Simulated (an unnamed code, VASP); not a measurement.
# ZnInGaO4 (amorphous InGaZnO4 at 6.31 g/cm^3) in two plane-wave programs, part 3 of 3

One calculation is typed for both programs; each brings its own data sets. How far apart do they land? Of the first pair: The cell is taken from a series of runs on this material, whose earlier steps may have relaxed, scaled, displaced or heated it; both programs get it as it stands.

VASP 6.6.1 and the unnamed code.

So far. Step 3 (VASP: single point, PBE, pair 1): The run ends at a pressure of 5.94 GPa, with forces up to 0.094 eV/Å. Step 6 (VASP: single point, PBE, start cell, pair 2): The run ends at a pressure of 5.51 GPa, with forces up to 0.31 eV/Å.

## 9. VASP: single point, PBE, relaxed atoms in a fixed cell, pair 3

Level of this step: PBE; plane waves and PAW (In_d, Ga_d, Zn, O) (VASP).

The same cell, functional, mesh and smearing now go to VASP, with its own data sets.

The input, INCAR:

```
SYSTEM = ZnInGaO4
PREC = Accurate
ENCUT = 520
EDIFF = 1E-06
NELM = 120
ISMEAR = -1
SIGMA = 0.025
LREAL = Auto
ALGO = Normal
GGA = PE
NBANDS = 432
LORBIT = 11
LWAVE = .FALSE.
LCHARG = .FALSE.
ISIF = 2
LASPH = .TRUE.
GGA_COMPAT = .FALSE.
EFERMI = MIDGAP
NCORE = 2
```

The input, POSCAR:

```
ZnInGaO4
1.0
    9.9694200000      0.0000000000      0.0000000000
    0.0000000000      9.9694200000      0.0000000000
    0.0000000000      0.0000000000      9.9694200000
In Ga Zn O
12 12 12 48
Direct
    0.0457700000      0.4197500000      0.7806400000
    0.7751400000      0.8907700000      0.7035200000
    0.8368500000      0.9775900000      0.3700700000
    0.2080500000      0.9519500000      0.4948500000
    0.4750600000      0.1349000000      0.3541400000
    0.0364000000      0.2278500000      0.1148400000
    0.7622500000      0.6349500000      0.3530500000
    0.5242100000      0.5237800000      0.1218600000
    0.6525900000      0.1785000000      0.6190200000
    0.2493200000      0.6383900000      0.3828400000
    0.7489800000      0.3039200000      0.2507400000
    0.4461900000      0.4113900000      0.7652100000
    0.9258100000      0.6743200000      0.8477200000
    0.7432000000      0.7977800000      0.0601900000
    0.5840900000      0.0460900000      0.0187400000
    0.9768700000      0.1842000000      0.6196700000
    0.2530200000      0.6374900000      0.6966900000
    0.7471200000      0.3772300000      0.9263800000
    0.2795000000      0.3814400000      0.2159500000
    0.7841200000      0.4687600000      0.6233900000
    0.4528700000      0.9728400000      0.7244000000
    0.5835300000      0.6612600000      0.8010600000
    0.0545400000      0.8709700000      0.9879400000
    0.3858300000      0.2396100000      0.9877200000
    0.2707600000      0.3038400000      0.5409000000
    0.5201500000      0.4677600000      0.4573800000
    0.8590300000      0.0935700000      0.9164600000
    0.9488200000      0.5517400000      0.1326000000
    0.1978200000      0.1061900000      0.7747600000
    0.4959200000      0.7503600000      0.5164200000
    0.0098900000      0.4055200000      0.3965800000
    0.5194800000      0.8208500000      0.2528900000
    0.2714500000      0.9955800000      0.1841200000
    0.3830200000      0.7989200000      0.9732600000
    0.9745200000      0.7352400000      0.5118200000
    0.2205600000      0.5637600000      0.0078300000
    0.4530100000      0.9686200000      0.9110700000
    0.7435000000      0.5013000000      0.1682900000
    0.1533200000      0.1506300000      0.5790700000
    0.9020700000      0.4911700000      0.9189100000
    0.6848200000      0.1387100000      0.3602900000
    0.0201200000      0.2016600000      0.8093700000
    0.8425000000      0.0711300000      0.5727200000
    0.3129500000      0.5779900000      0.1879800000
    0.2373500000      0.4365600000      0.6995600000
    0.5676100000      0.2305300000      0.0240600000
    0.9318800000      0.7335600000      0.0502900000
    0.6101400000      0.5437300000      0.6581800000
    0.2705000000      0.9360500000      0.7033400000
    0.9748100000      0.5937700000      0.3408400000
    0.7515300000      0.9813200000      0.0469500000
    0.3774000000      0.5937200000      0.5497900000
    0.4707000000      0.3552600000      0.2714300000
    0.2727100000      0.0973200000      0.3518100000
    0.1019900000      0.4284400000      0.1146900000
    0.6927500000      0.0599000000      0.7985700000
    0.3923700000      0.6590200000      0.8303800000
    0.5621300000      0.8184500000      0.6843900000
    0.3623100000      0.4261000000      0.9856500000
    0.2088800000      0.4130600000      0.3883200000
    0.4812200000      0.0019000000      0.1812300000
    0.9624700000      0.3656800000      0.5843600000
    0.1246600000      0.6285800000      0.8523900000
    0.9082500000      0.6033600000      0.6699700000
    0.0206400000      0.0431300000      0.0326500000
    0.7392600000      0.7409300000      0.8693800000
    0.2564700000      0.2066800000      0.1178500000
    0.5092500000      0.0396800000      0.5552400000
    0.8296500000      0.2576200000      0.0434300000
    0.4737500000      0.3098600000      0.5685700000
    0.1569400000      0.7258700000      0.5597100000
    0.9732000000      0.8630700000      0.8118700000
    0.7314900000      0.4336500000      0.4432200000
    0.3561200000      0.8276500000      0.3823000000
    0.5526300000      0.6391700000      0.3495700000
    0.0301100000      0.9043000000      0.3898200000
    0.2202500000      0.8464000000      0.0675400000
    0.7491600000      0.3227300000      0.7416300000
    0.7895600000      0.8032800000      0.5107700000
    0.6004100000      0.4911700000      0.9162700000
    0.5527300000      0.7317900000      0.0706200000
    0.3683900000      0.2041500000      0.8070400000
    0.9469000000      0.2417100000      0.3043700000
    0.7374000000      0.8220600000      0.2519500000
```

The input, KPOINTS:

```
Automatic mesh
0
Gamma
1 1 1
0 0 0
```

PAW data sets: In_d, Ga_d, Zn and O (PBE family, release 64).

On the command line:

```bash
$ mpirun -np 8 vasp_gam
```

What it wrote:

```text
[... set-up lines as in an earlier step ...]
 entering main loop
       N       E                     dE             d eps       ncg     rms          rms(c)
DAV:   1     0.188538696019E+05    0.18854E+05   -0.29819E+05   864   0.319E+03
DAV:   2     0.486474951030E+04   -0.13989E+05   -0.13264E+05   864   0.969E+02
DAV:   3     0.383539972407E+03   -0.44812E+04   -0.42508E+04  1008   0.399E+02
DAV:   4    -0.432528905974E+03   -0.81607E+03   -0.78703E+03  1024   0.175E+02
[...]
DAV:  20    -0.435308395728E+03   -0.21962E-06   -0.27102E-05  1120   0.389E-02    0.129E-02
DAV:  21    -0.435308396745E+03   -0.10177E-05   -0.15603E-05  1032   0.143E-02    0.486E-03
DAV:  22    -0.435308397225E+03   -0.47999E-06   -0.62850E-06   760   0.173E-02
   1 F= -.43530840E+03 E0= -.43530835E+03  d E =-.100063E-03
```

Parts of OUTCAR (step 9):

```text
  FREE ENERGIE OF THE ION-ELECTRON SYSTEM (eV)
  ---------------------------------------------------
  free  energy   TOTEN  =      -435.3083972253 eV

  energy  without entropy=     -435.3082971620  energy(sigma->0) =     -435.30834719

[... 1 part as in an earlier step ...]
```

The run ends at a pressure of 6.12 GPa, with forces up to 0.095 eV/Å.

## 10. Differences

Both answers:

| quantity | unnamed code | VASP | difference |
| --- | --- | --- | --- |
| gap on the k mesh (eV) | 0.488 | 0.462 | +0.026 |

Forces on 7 of the 84 atoms, those with the largest forces and the largest differences (eV/Å; atoms numbered as in POSCAR):

| atom | unnamed code x, y, z | VASP x, y, z |
| --- | --- | --- |
| In10 | -0.011, -0.002, -0.019 | -0.050, -0.018, -0.049 |
| Zn29 | -0.018, -0.011, 0.011 | -0.040, -0.017, 0.067 |
| O46 | 0.001, 0.007, -0.002 | 0.051, 0.064, 0.012 |
| O49 | -0.003, 0.007, -0.007 | -0.021, -0.070, -0.012 |
| O54 | -0.003, 0.000, 0.011 | -0.044, 0.065, 0.053 |
| O70 | -0.006, -0.016, 0.014 | 0.024, -0.084, 0.026 |
| O79 | -0.014, -0.011, -0.001 | -0.085, -0.019, -0.011 |

The forces differ by 24 meV/Å r.m.s., where the r.m.s. force is 0.009 eV/Å in the unnamed code and 0.027 eV/Å in VASP: the atoms lie near their places of rest in the unnamed code, so a percentage would say little (all taken over all components). A gap on the mesh is an upper bound, since the band edges may lie between its points.

## 11. Outcome

```json
{"r.m.s. force difference (single point, PBE, pair 1)": "24 meV/Å", "r.m.s. force difference (single point, PBE, start cell, pair 2)": "24 meV/Å", "r.m.s. force difference (single point, PBE, relaxed atoms in a fixed cell, pair 3)": "24 meV/Å"}
```

**Reading.** The r.m.s. force difference is 24 meV/Å (single point, PBE, relaxed atoms in a fixed cell, pair 3), beyond the 12 meV/Å picked in this series as the mark of a large difference. What causes the difference of the single point, PBE, pair 1 pair stays open here. What causes the difference of the single point, PBE, start cell, pair 2 pair stays open here. What causes the difference of the single point, PBE, relaxed atoms in a fixed cell, pair 3 pair stays open here. Pairs 1 and 3 hold one cell, so they aren't independent. Such differences can come from data sets, numerical settings and the points named under the comparisons, not from the functional's error against experiment.

[Lines on the potential files, build, host, timing and source positions are cut from VASP's logs without a mark.]

[Logs are printed without paths, hosts, clocks, repeated set-up lines and the standing remarks that a program may print on its own settings, such as how far it seeks lower states.]

[Hosts, paths, dates, database ids (printed as entryN), source tags and the programs' standing remarks are cut or masked in the printed files.]

[VASP runs that did not converge can be left out without a line of their own.]
